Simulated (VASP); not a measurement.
Calculation: PBE GGA, VASP's PBE PAW potentials (set 64) (plane waves; VASP 6.6.1).

The input files of a VASP run:

**POSCAR**
```
Ni(110) slab
1
    2.4861497873     0.0000000000     0.0000000000
    0.0000000000     3.5159465633     0.0000000000
    0.0000000000     0.0000000000    29.8996245574
Ni
12
Direct
  0.5000000000   0.5000000000   0.2739550151
  0.0000000000   0.0000000000   0.3111141934
  0.5000000000   0.5000000000   0.3540736942
  0.0000000000   0.0000000000   0.3957940804
  0.5000000000   0.5000000000   0.4372425165
  0.0000000000   0.0000000000   0.4792790718
  0.5000000000   0.5000000000   0.5207209282
  0.0000000000   0.0000000000   0.5627574835
  0.5000000000   0.5000000000   0.6042059196
  0.0000000000   0.0000000000   0.6459263058
  0.5000000000   0.5000000000   0.6888858066
  0.0000000000   0.0000000000   0.7260449849
```

**INCAR**
```
SYSTEM = Ni(110) slab
PREC = Normal; ENCUT = 400; LREAL = F
LASPH = T
EDIFF = 1E-6; NELM = 100; NELMIN = 4
ALGO = Normal; LMAXMIX = 4
ISMEAR = 1; SIGMA = 0.1
GGA = PE
ISPIN = 2; MAGMOM = 12*0.8
LWAVE = F; LCHARG = F; LORBIT = 11
LVHAR = T
DIPOL = 0.5 0.5 0.5
LDIPOL = T; IDIPOL = 3
```

**KPOINTS**
```
Automatic mesh
0
Gamma
11 8 1
0 0 0
```

POTCAR, in this order: Ni (PBE.64 set). Program: vasp_std. Read from the step before: WAVECAR.

**Question.** Predict the energy per atom (σ→0), cell moment, band gap (on the k-mesh).

**Answer.** 
```json
{
  "energy per atom (σ→0)": "-5.265 eV/atom",
  "cell_moment": "7.83 μB",
  "band gap (on the k-mesh)": "none (metal, semimetal or under 0.01 eV)"
}
```

OSZICAR:
```
...
DAV:  21    -0.631781000476E+02   -0.12147E-05   -0.66976E-08  5447   0.260E-03    0.404E-03
DAV:  22    -0.631781030638E+02   -0.30162E-05   -0.51569E-08  5564   0.188E-03    0.212E-03
DAV:  23    -0.631781084163E+02   -0.53525E-05   -0.68261E-08  5639   0.142E-03    0.164E-03
DAV:  24    -0.631781114473E+02   -0.30310E-05   -0.28461E-08  5575   0.121E-03    0.879E-04
DAV:  25    -0.631781150390E+02   -0.35917E-05   -0.31286E-08  5515   0.982E-04    0.311E-04
DAV:  26    -0.631781172175E+02   -0.21785E-05   -0.32350E-08  5538   0.628E-04    0.615E-04
DAV:  27    -0.631781172546E+02   -0.37113E-07   -0.10601E-08  5460   0.838E-04
   1 F= -.63178117E+02 E0= -.63178509E+02  d E =0.117673E-02  mag=     7.8297
```

The cell is a thin slab with vacuum, built from Ni (fcc): (110) face.
